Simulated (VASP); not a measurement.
# TlCuS2 (R-3m) in VASP: single point with r2SCAN

Aim: the single point of TlCuS2 with r2SCAN.

All numbers are computed with VASP 6.6.1; they aren't measurements. Logs are shortened: lines on timing, memory, paths and dates and some standing lists are left out, and cuts for length are marked.

### Step 1. The cell of the first run

Symmetry: R-3m, No. 166, trigonal system. The conventional cell has a = 3.708 Å, b = 3.708 Å, c = 20.193 Å, α = 90.00°, β = 90.00°, γ = 120.00°. Within 4.0 Å of Tl (site symmetry -3m) lie 6 S at 2.94 Å and 6 Tl at 3.71 Å and 6 Cu at 3.99 Å. Within 3.3 Å of Cu (site symmetry -3m) lie 6 S at 2.53 Å. Within 3.3 Å of S (site symmetry 3m) lie 3 Cu at 2.53 Å and 3 Tl at 2.94 Å.

### Step 2. Single point, r2SCAN, collinear spin

Input file POSCAR:

```
TlCuS2
1.0
    1.8540699600      1.0704477900      6.7309814800
   -1.8540699600      1.0704477900      6.7309814800
    0.0000000000     -2.1408955900      6.7309814800
Tl Cu S
1 1 2
Direct
    0.5000000000      0.5000000000      0.5000000000
    0.0000000000      0.0000000000      0.0000000000
    0.2667000000      0.2667000000      0.2667000000
    0.7333000000      0.7333000000      0.7333000000
```

Input file INCAR.step1:

```
  ALGO = Normal
  EDIFF = 1E-4
  ENCUT = 520
  GGA = PE
  ISMEAR = 0
  ISPIN = 2
  LASPH = True
  LCHARG = False
  LMAXMIX = 4
  LREAL = False
  LWAVE = True
  MAGMOM = 0 2 0 0
  NBANDS = 30
  NELM = 150
  PREC = Accurate
  SIGMA = 0.05
```

Input file INCAR.step2:

```
  ALGO = Normal
  EDIFF = 1E-7
  ENCUT = 520
  ISIF = 2
  ISMEAR = 0
  ISPIN = 2
  ISTART = 1
  LASPH = True
  LCHARG = False
  LMAXMIX = 4
  LMIXTAU = True
  LORBIT = 11
  LREAL = False
  LWAVE = False
  MAGMOM = 0 2 0 0
  METAGGA = R2SCAN
  NBANDS = 30
  NELM = 150
  PREC = Accurate
  SIGMA = 0.05
```

Input file KPOINTS:

```
k-points
0
Gamma
  6 6 6
```

Potentials or basis: VASP PAW PBE potentials, release 64 (Tl_d, Cu, S).

On the command line:

```sh
cat potpaw_PBE.64/Tl_d/POTCAR potpaw_PBE.64/Cu/POTCAR potpaw_PBE.64/S/POTCAR > POTCAR
cp INCAR.step1 INCAR
mpirun -np 1 vasp_std > vasp.out
cp INCAR.step2 INCAR
mpirun -np 1 vasp_std > vasp.out
```

OUTCAR:

```text
EDIFF = 1E-7
   ENCUT = 520
   ISIF = 2
   ISMEAR = 0
   ISPIN = 2
   ISTART = 1
   LASPH = True
   LORBIT = 11
   LREAL = False
   METAGGA = R2SCAN
   NELM = 150
   PREC = Accurate

 ion  position               nearest neighbor table
   1  0.500  0.500  0.500-   3 2.94   3 2.94   4 2.94   4 2.94   3 2.94   4 2.94
   2  0.000  0.000  0.000-   4 2.53   4 2.53   3 2.53   3 2.53   4 2.53   3 2.53
   3  0.267  0.267  0.267-   2 2.53   2 2.53   2 2.53   1 2.94   1 2.94   1 2.94
   4  0.733  0.733  0.733-   2 2.53   2 2.53   2 2.53   1 2.94   1 2.94   1 2.94

  LATTYP: Found a trigonal (rhomboedric) cell.
 ALAT       =     7.0632531862
 COS(alpha) =     0.8621925540

  Lattice vectors:

 A1 = (   1.8540699600,   1.0704477900,   6.7309814800)
 A2 = (  -1.8540699600,   1.0704477900,   6.7309814800)
 A3 = (   0.0000000000,  -2.1408955900,   6.7309814800)

Analysis of symmetry for initial positions (statically):
=====================================================================
 Subroutine PRICEL returns:
 Original cell was already a primitive cell.

 Routine SETGRP: Setting up the symmetry group for a
 trigonal (rhombohedral) supercell.

 Subroutine GETGRP returns: Found 12 space group operations
 (whereof 12 operations were pure point group operations)
 out of a pool of 12 trial point group operations.

The static configuration has the point symmetry D_3d.

Analysis of symmetry for dynamics (positions and initial velocities):
=====================================================================
 Subroutine PRICEL returns:
 Original cell was already a primitive cell.

 Routine SETGRP: Setting up the symmetry group for a
 trigonal (rhombohedral) supercell.

 Subroutine GETGRP returns: Found 12 space group operations
 (whereof 12 operations were pure point group operations)
 out of a pool of 12 trial point group operations.

The dynamic configuration has the point symmetry D_3d.

Analysis of structural, dynamic, and magnetic symmetry:
=====================================================================
 Subroutine PRICEL returns:
 Original cell was already a primitive cell.

[... 132 lines left out ...]
  volume/ion in A,a.u.               =      20.04       135.23
  Fermi-wavevector in a.u.,A,eV,Ry     =   1.253724  2.369195 21.385959  1.571824
  Thomas-Fermi vector in A             =   2.387563
   LORBIT       =     11    0 simple, 1 ext, 2 COOP (PROOUT), +10 PAW based schemes
   METAGGA = R2SCAN    functional components
   LHFCALC =     F    Hartree Fock is set to
   AEXX    =    0.0000 exact exchange contribution
   IVDW    =     0    specifies the selected vdW correction
   LEPSILON=     F    determine dielectric tensor
   LRPA    =     F    only Hartree local field effects (RPA)
 spin polarized calculation
 Gauss-broadening in eV      SIGMA  =   0.05
  energy-cutoff  :      520.00
  volume of cell :       80.15
 maximum number of plane-waves:      2176
 NGX is ok and might be reduce to    54
   NGX = 27   NGY = 27   NGZ = 27

 number of electron      36.0000007 magnetization       0.0000597

 Free energy of the ion-electron system (eV)
  ---------------------------------------------------
  ext. energy  EPLUGINS =         0.00000000
  ---------------------------------------------------
  free energy    TOTEN  =       -80.60216623 eV

  energy without entropy =      -80.59837800  energy(sigma->0) =      -80.60027211

 E-fermi :   5.2552     XC(G=0): -10.9623

 val. band max:        5.2335232082   @ k =   0.1667   0.1667  -0.0000
 cond. band min:       5.2747000125   @ k =   0.5000   0.5000   0.0000
 fundamental gap:      0.0411768043
 Fermi energy:         5.2552067617

 spin component 1

 k-point     1 :       0.0000    0.0000    0.0000
  band No.  band energies     occupation
      1      -8.8727      1.00000
      2      -7.5754      1.00000
      3      -6.1203      1.00000
      4      -6.1203      1.00000
      5      -6.0835      1.00000
      6      -5.9085      1.00000
[... 781 lines left out ...]
     29      17.8977      0.00000
     30      18.6001      0.00000

 [... further k-points ...]

 spin component 2

 k-point     1 :       0.0000    0.0000    0.0000
  band No.  band energies     occupation
      1      -8.8727      1.00000
      2      -7.5754      1.00000
      3      -6.1203      1.00000
      4      -6.1203      1.00000
      5      -6.0835      1.00000
      6      -5.9085      1.00000
[... 781 lines left out ...]
     29      17.8977      0.00000
     30      18.6001      0.00000

 [... further k-points ...]

------------------------ aborting loop because EDIFF is reached ----------------------------------------

  FORCE on cell =-STRESS in cart. coord.  units (eV):
  Direction    XX          YY          ZZ          XY          YZ          ZX
  --------------------------------------------------------------------------------------
  -------------------------------------------------------------------------------------
  Total       -1.6480633     -1.6480633     -3.1936769      0.0000000      0.0000000      0.0000000
  in kB      -32.9430057    -32.9430059    -63.8381520      0.0000000      0.0000000      0.0000000
  external PRESSURE =     -43.2413879 kB  Pullay stress =       0.0000000 kB

 VOLUME and BASIS-vectors are now :
 -----------------------------------------------------------------------------
  energy-cutoff  :      520.00
  volume of cell :       80.15
      direct lattice vectors                 reciprocal lattice vectors
     1.854069960  1.070447790  6.730981480     0.269676987  0.155698080  0.049522248
    -1.854069960  1.070447790  6.730981480    -0.269676987  0.155698080  0.049522248
     0.000000000 -2.140895590  6.730981480     0.000000000 -0.311396161  0.049522248

 POSITION                                       TOTAL-FORCE (eV/Angst)
 -----------------------------------------------------------------------------------
      0.00000     -0.00000     10.09647         0.000000     -0.000000      0.000000
      0.00000      0.00000      0.00000        -0.000000     -0.000000     -0.000000
      0.00000     -0.00000      5.38546        -0.000000     -0.000000      0.361768
      0.00000     -0.00000     14.80749        -0.000000      0.000000     -0.361768
 -----------------------------------------------------------------------------------
    total drift:                                0.000000      0.000000     -0.000000

  FREE ENERGIE OF THE ION-ELECTRON SYSTEM (eV)
  ---------------------------------------------------
  free  energy   TOTEN  =       -80.6021662320 eV

  energy  without entropy=      -80.5983779958  energy(sigma->0) =      -80.60027211

 total charge

# of ion       s       p       d       tot
------------------------------------------
    1        1.140   0.310   9.681  11.132
    2        0.328   0.292   9.159   9.779
    3        1.356   2.283   0.000   3.639
    4        1.356   2.283   0.000   3.639
--------------------------------------------------
tot          4.180   5.169  18.840  28.189

 magnetization (x)

# of ion       s       p       d       tot
------------------------------------------
    1       -0.000   0.000   0.000   0.000
    2       -0.000  -0.000   0.000   0.000
    3        0.000   0.000   0.000   0.000
    4        0.000   0.000   0.000   0.000
--------------------------------------------------
tot          0.000   0.000   0.000   0.000
```

OUTCAR.step1:

```text
EDIFF = 1E-4
   ENCUT = 520
   GGA = PE
   ISMEAR = 0
[... 1835 lines left out ...]
      0.00000     -0.00000     10.09647        -0.000000      0.000000      0.000000
      0.00000      0.00000      0.00000         0.000000      0.000000     -0.000000
      0.00000     -0.00000      5.38546         0.000000     -0.000000      0.419624
      0.00000     -0.00000     14.80749         0.000000      0.000000     -0.419624
 -----------------------------------------------------------------------------------
    total drift:                                0.000000      0.000000     -0.000000

  FREE ENERGIE OF THE ION-ELECTRON SYSTEM (eV)
  ---------------------------------------------------
  free  energy   TOTEN  =       -14.4595684483 eV

  energy  without entropy=      -14.4565790540  energy(sigma->0) =      -14.45807375
```

OSZICAR.step1:

```text
N       E                     dE             d eps       ncg     rms          rms(c)
DAV:   1     0.262464496027E+03    0.26246E+03   -0.16656E+04  3848   0.131E+03
DAV:   2     0.665242101440E+01   -0.25581E+03   -0.23790E+03  4022   0.313E+02
DAV:   3    -0.165443396795E+02   -0.23197E+02   -0.22117E+02  4806   0.895E+01
DAV:   4    -0.173853543482E+02   -0.84101E+00   -0.83743E+00  4614   0.160E+01
DAV:   5    -0.174144461529E+02   -0.29092E-01   -0.29085E-01  5266   0.323E+00    0.192E+01
DAV:   6    -0.225307943083E+02   -0.51163E+01   -0.49303E+01  4598   0.158E+02    0.227E+01
DAV:   7    -0.156392700041E+02    0.68915E+01   -0.14119E+01  4796   0.836E+01    0.101E+01
DAV:   8    -0.143658697096E+02    0.12734E+01   -0.50776E+00  4928   0.568E+01    0.434E+00
DAV:   9    -0.144878329416E+02   -0.12196E+00   -0.11787E+00  5392   0.750E+00    0.234E+00
DAV:  10    -0.144521089253E+02    0.35724E-01   -0.11647E-01  5306   0.751E+00    0.894E-01
DAV:  11    -0.144607758196E+02   -0.86669E-02   -0.36784E-02  5898   0.323E+00    0.522E-01
DAV:  12    -0.144589507336E+02    0.18251E-02   -0.10552E-02  5738   0.191E+00    0.258E-01
DAV:  13    -0.144597155098E+02   -0.76478E-03   -0.20006E-03  5514   0.851E-01    0.172E-01
DAV:  14    -0.144595948360E+02    0.12067E-03   -0.68142E-04  4480   0.521E-01    0.610E-02
DAV:  15    -0.144595684483E+02    0.26388E-04   -0.17432E-04  2830   0.284E-01
   1 F= -.14459568E+02 E0= -.14458074E+02  d E =-.298939E-02  mag=    -0.0009
```

Run time: 36 min. Hardware: 1 thread of Intel Xeon Platinum 8259CL at 2.50GHz (Skylake/Cascade Lake), shared host; peak memory 0.66 GiB.

What came out:

- Free energy: -80.6022 eV
- Pressure: -4.3 GPa
- Largest force: 0.362 eV/Å
- Band gap on the k mesh: zero (filled and empty bands overlap)
- Net moment: 0.00 μB per cell
- Valence electrons inside the program's atomic spheres: Tl 11.13; Cu 9.78; S 3.64

Forces on the atoms (eV/Å):
```
Tl   0.000  0.000  0.000
Cu   0.000  0.000  0.000
S    0.000  0.000  0.362
S    0.000  0.000 -0.362
```

Stress tensor (GPa, compression positive):
```
-3.29  0.00  0.00
 0.00 -3.29  0.00
 0.00  0.00 -6.38
```

Levels at points of the mesh, in eV from the Fermi level:
Spin up:
```tsv
k point	band 14	band 15	band 16	band 17	band 18	band 19	band 20	band 21	band 22	band 23
(0.00, 0.00, 0.00)	-1.80	-0.94	-0.94	-0.81	0.31	0.31	4.39	6.38	6.38	6.47
(0.50, 0.00, 0.00)	-2.26	-2.14	-2.10	-1.15	-0.31	-0.23	2.89	3.96	6.35	6.64
(0.50, 0.50, 0.00)	-2.49	-2.26	-2.23	-1.84	0.02	0.21	2.17	5.11	5.39	5.50
(0.50, 0.50, 0.50)	-2.02	-0.76	-0.76	0.12	0.12	1.43	3.95	5.63	7.63	7.63
```
Spin down:
| k point | band 14 | band 15 | band 16 | band 17 | band 18 | band 19 | band 20 | band 21 | band 22 | band 23 |
| --- | --- | --- | --- | --- | --- | --- | --- | --- | --- | --- |
| (0.00, 0.00, 0.00) | -1.80 | -0.94 | -0.94 | -0.81 | 0.31 | 0.31 | 4.39 | 6.38 | 6.38 | 6.47 |
| (0.50, 0.00, 0.00) | -2.26 | -2.14 | -2.10 | -1.15 | -0.31 | -0.23 | 2.89 | 3.96 | 6.35 | 6.64 |
| (0.50, 0.50, 0.00) | -2.49 | -2.26 | -2.23 | -1.84 | 0.02 | 0.21 | 2.17 | 5.11 | 5.39 | 5.50 |
| (0.50, 0.50, 0.50) | -2.02 | -0.76 | -0.76 | 0.12 | 0.12 | 1.43 | 3.95 | 5.63 | 7.63 | 7.63 |

Caveat: the cell stands under tension; the PAW data sets were made with another functional, which shifts forces and pressure a little; spin-orbit coupling is left out, which moves the levels of the heavy elements.

The gap in the log of VASP goes by the Fermi energy; the results here count the filled bands.